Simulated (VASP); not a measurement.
Level of theory: modified Becke-Johnson potential (mBJ), VASP's PBE PAW potentials (set 64) (plane waves; VASP).

A VASP calculation is set up with these files.

INCAR:
```
# general
SYSTEM =HgTe
PREC   =Accurate
ENCUT  =400
LREAL  =.FALSE.
LASPH  =.TRUE.

# electronic loop
EDIFF  =1E-6
NELM   =200
ALGO   =Normal
LMAXMIX=6
LMIXTAU=.TRUE.

# smearing
ISMEAR =0
SIGMA  =0.05

# functional
METAGGA=MBJ

# ions
ISIF   =0

# output
LWAVE  =.FALSE.
LCHARG =.FALSE.
LORBIT =11
```

### KPOINTS
```
Automatic
0
gamma
 7 7 5
0 0 0
```

KPOINTS_OPT:
```
k-points along high-symmetry lines
15
Line-mode
Reciprocal
  0.000000   0.000000   0.000000 ! GAMMA
  0.500000   0.500000   0.000000 ! S

  0.000000   0.000000   0.000000 ! GAMMA
  0.000000   0.000000   0.500000 ! Z

  0.000000   0.000000   0.000000 ! GAMMA
  0.500000   0.000000   0.000000 ! X

  0.000000   0.000000   0.000000 ! GAMMA
  0.000000   0.500000   0.000000 ! Y

  0.000000   0.000000   0.000000 ! GAMMA
  0.500000   0.000000   0.500000 ! U

  0.000000   0.000000   0.000000 ! GAMMA
  0.000000   0.500000   0.500000 ! T

  0.500000   0.500000   0.000000 ! S
  0.500000   0.500000   0.500000 ! R

  0.000000   0.000000   0.500000 ! Z
  0.500000   0.500000   0.500000 ! R
```

POSCAR:
```
HgTe
1.0
  4.5641820431   0.0000000000   0.0000000000
  0.0000000000   4.5641820431   0.0000000000
  0.0000000000   0.0000000000   6.6005379316
Hg Te
2 2
Cart
  4.5641820431   4.5641820431   6.6005379316
  2.2820910215   2.2820910215   3.3002689658
  2.2820910215   0.0000000000   1.6501344829
  4.5641820431   2.2820910215   4.9504034487
```

POTCAR, in this order: Hg Te (PBE.64 set). Program: vasp_std. Read from the step before: WAVECAR.

The resulting files:

OSZICAR:
```
       N       E                     dE             d eps       ncg     rms          rms(c)
DAV:   1     0.277808279616E+04    0.27781E+04   -0.26482E+00  1320   0.162E+01    0.575E+00
DAV:   2     0.277818349343E+04    0.10070E+00   -0.16261E+00  1332   0.725E+00    0.424E+00
DAV:   3     0.277842367947E+04    0.24019E+00   -0.16851E-01  1440   0.257E+00    0.342E+00
DAV:   4     0.277910389414E+04    0.68021E+00   -0.97692E-01  1320   0.727E+00    0.278E+00
DAV:   5     0.277890541359E+04   -0.19848E+00   -0.56456E-01  1320   0.598E+00    0.123E+00
DAV:   6     0.277909684810E+04    0.19143E+00   -0.19128E-02  1368   0.117E+00    0.126E-01
DAV:   7     0.277921837493E+04    0.12153E+00   -0.21593E-02  1344   0.777E-01    0.418E-01
DAV:   8     0.277919097173E+04   -0.27403E-01   -0.13362E-02  1404   0.663E-01    0.994E-02
DAV:   9     0.277922585908E+04    0.34887E-01   -0.20644E-03  1326   0.266E-01    0.598E-02
DAV:  10     0.277919727648E+04   -0.28583E-01   -0.70335E-04  1380   0.214E-01    0.143E-01
DAV:  11     0.277921244312E+04    0.15167E-01   -0.32265E-04  1344   0.161E-01    0.474E-02
DAV:  12     0.277921942643E+04    0.69833E-02   -0.10859E-04  1380   0.702E-02    0.228E-02
DAV:  13     0.277922298480E+04    0.35584E-02   -0.12997E-05  1566   0.207E-02    0.133E-02
DAV:  14     0.277922106144E+04   -0.19234E-02   -0.35053E-06  1100   0.172E-02    0.181E-02
DAV:  15     0.277922327681E+04    0.22154E-02   -0.20930E-06  1104   0.107E-02    0.364E-03
DAV:  16     0.277922466515E+04    0.13883E-02   -0.17944E-06   858   0.114E-02    0.516E-03
DAV:  17     0.277922495502E+04    0.28986E-03   -0.75647E-07   684   0.531E-03    0.321E-03
DAV:  18     0.277922494958E+04   -0.54399E-05   -0.65942E-08   672   0.147E-03    0.257E-03
DAV:  19     0.277922474326E+04   -0.20631E-03   -0.40290E-08   666   0.172E-03    0.157E-03
DAV:  20     0.277922500303E+04    0.25977E-03   -0.19030E-07   660   0.318E-03    0.308E-03
DAV:  21     0.277922441573E+04   -0.58730E-03   -0.18484E-07   660   0.322E-03    0.331E-04
DAV:  22     0.277922447793E+04    0.62197E-04   -0.76989E-08   660   0.227E-03    0.112E-03
DAV:  23     0.277922446035E+04   -0.17573E-04   -0.34004E-09   660   0.408E-04    0.952E-04
DAV:  24     0.277922444301E+04   -0.17340E-04   -0.64999E-10   660   0.163E-04    0.915E-04
DAV:  25     0.277922437483E+04   -0.68188E-04   -0.21357E-09   660   0.289E-04    0.692E-04
DAV:  26     0.277922432957E+04   -0.45254E-04   -0.41256E-09   660   0.546E-04    0.515E-04
DAV:  27     0.277922433825E+04    0.86796E-05   -0.46437E-10   660   0.160E-04    0.534E-04
DAV:  28     0.277922431185E+04   -0.26401E-04   -0.30151E-10   660   0.154E-04    0.373E-04
DAV:  29     0.277922427918E+04   -0.32672E-04   -0.12683E-10   660   0.840E-05    0.221E-04
DAV:  30     0.277922425713E+04   -0.22054E-04   -0.11995E-10   660   0.742E-05    0.143E-04
DAV:  31     0.277922424447E+04   -0.12651E-04   -0.58455E-11   660   0.479E-05    0.892E-05
DAV:  32     0.277922423662E+04   -0.78572E-05   -0.29111E-11   660   0.323E-05    0.452E-05
DAV:  33     0.277922423393E+04   -0.26892E-05   -0.11382E-11   660   0.234E-05    0.292E-05
DAV:  34     0.277922423013E+04   -0.38014E-05    0.12315E-12   660   0.137E-05    0.583E-06
DAV:  35     0.277922422863E+04   -0.14981E-05   -0.30422E-12   660   0.976E-06    0.326E-06
DAV:  36     0.277922422909E+04    0.46086E-06    0.81059E-13   660   0.597E-06
   1 F= 0.27792242E+04 E0= 0.27792244E+04  d E =-.341892E-03
       N       E                     dE             ncg
       N       E                     dE             ncg
       N       E                     dE             ncg
       N       E                     dE             ncg
```

### OUTCAR
```
------------------------ aborting loop because EDIFF is reached ----------------------------------------
  volume of cell :      137.50
      direct lattice vectors                 reciprocal lattice vectors
     4.564182043  0.000000000  0.000000000     0.219097308  0.000000000  0.000000000
     0.000000000  4.564182043  0.000000000     0.000000000  0.219097308  0.000000000
     0.000000000  0.000000000  6.600537932     0.000000000  0.000000000  0.151502803
 POSITION                                       TOTAL-FORCE (eV/Angst)
 -----------------------------------------------------------------------------------
      0.00000      0.00000      0.00000        -0.000000      0.000000      0.000000
      2.28209      2.28209      3.30027        -0.000000      0.000000     -0.000000
      2.28209      0.00000      1.65013         0.000000      0.000000      0.000000
      0.00000      2.28209      4.95040         0.000000      0.000000      0.000000
 -----------------------------------------------------------------------------------
    total drift:                                0.000000      0.000000     -0.000000
  FREE ENERGIE OF THE ION-ELECTRON SYSTEM (eV)
  ---------------------------------------------------
  free  energy   TOTEN  =      2779.2242290899 eV

  energy  without entropy=     2779.2245709821  energy(sigma->0) =     2779.22440004

     CMBJ =    1.0000

     CMBJA=   -0.0120

     CMBJB=    1.0230

     CMBJE=    0.5000

    CMBJ =    1.2599

 total charge

# of ion       s       p       d       tot
------------------------------------------
    1        0.660   0.379   9.337  10.377
    2        0.660   0.379   9.337  10.377
    3        1.357   2.077   0.033   3.467
    4        1.357   2.077   0.033   3.467
--------------------------------------------------
tot          4.035   4.912  18.740  27.687
```
(Selected blocks of OUTCAR.)

OUTCAR:
```
 val. band max:        3.1286720216   @ k =   0.0000   0.0000   0.0000

 cond. band min:       4.1913723098   @ k =   0.1429   0.0000   0.0000


 Fermi energy:         3.1395155712

 k-point     1 :       0.0000    0.0000    0.0000
  band No.  band energies     occupation
      1      -8.5165      2.00000
      2      -7.8478      2.00000
      3      -4.1290      2.00000
      4      -4.1234      2.00000
      5      -4.1234      2.00000
      6      -3.8650      2.00000
      7      -3.8088      2.00000
      8      -3.8088      2.00000
      9      -3.5986      2.00000
     10      -3.5888      2.00000
     11      -3.5341      2.00000
     12      -3.1648      2.00000
     13      -1.9808      2.00000
     14       1.1014      2.00000
     15       1.1014      2.00000
     16       3.0523      1.98638
     17       3.1068      1.64523
     18       3.1287      1.24093
     19       3.1287      1.24093
     20       5.5616      0.00000
     21       6.3786      0.00000
     22       7.7815      0.00000

 k-point     2 :       0.1429    0.0000    0.0000
  band No.  band energies     occupation
      1      -8.4554      2.00000
      2      -7.8490      2.00000
      3      -4.1088      2.00000
      4      -4.1069      2.00000
      5      -4.0911      2.00000
      6      -3.8907      2.00000
      7      -3.8260      2.00000
      8      -3.7585      2.00000
      9      -3.5950      2.00000
     10      -3.5947      2.00000
     11      -3.5470      2.00000
     12      -3.1145      2.00000
     13      -1.9899      2.00000
     14       0.7960      2.00000
     15       1.2223      2.00000
     16       1.7842      2.00000
     17       2.7659      2.00000
     18       3.0620      1.97163
     19       4.1914      0.00000
     20       5.7716      0.00000
     21       6.8786      0.00000
     22       7.6520      0.00000

 k-point     3 :       0.2857    0.0000    0.0000
  band No.  band energies     occupation
      1      -8.2961      2.00000
...
```

mBJ is a potential without an energy functional, so only the levels count. Unless said otherwise, spin-orbit coupling is left out, though it shifts the bands of the heavy elements here.

The compound is HgTe in the zinc blende structure. This bulk cell, without vacuum, stands for a film held at an in-plane strain of -1 % and -1 %. It has no gap here: bands 18 and 19 meet at Γ, both partly filled. The printed "val. band max" and "cond. band min" don't bound a gap, as the conduction edge leaves out the partly filled band 19 at Γ.
